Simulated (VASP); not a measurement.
```
CELL_PARAMETERS angstrom
      0.00000     2.22171     2.17728
      2.17728     0.00000     2.17728
      2.17728     2.22171     0.00000
ATOMIC_POSITIONS crystal
  Ta 0.00000 0.00000 0.00000
  C  0.50000 0.50000 0.50000
```

Method: PBEsol GGA, VASP's PBE PAW potentials (set 64) (plane waves; VASP 6.6.1). Settings: 600 eV cut-off, 14×14×14 Γ-centred mesh, first-order Methfessel-Paxton smearing of 0.10 eV, potentials Ta_pv C.

Give the stress tensor in GPa (positive for a compressed cell).

```
20.06   0.00   0.00
 0.00   6.12   0.00
 0.00   0.00  20.06
```
The pressure is its mean diagonal, 15.42 GPa.

The compound is TaC in the rock salt structure. This cell was strained or had an atom moved on purpose. The electron count is odd and the run is not spin-polarised, which forces a metal.
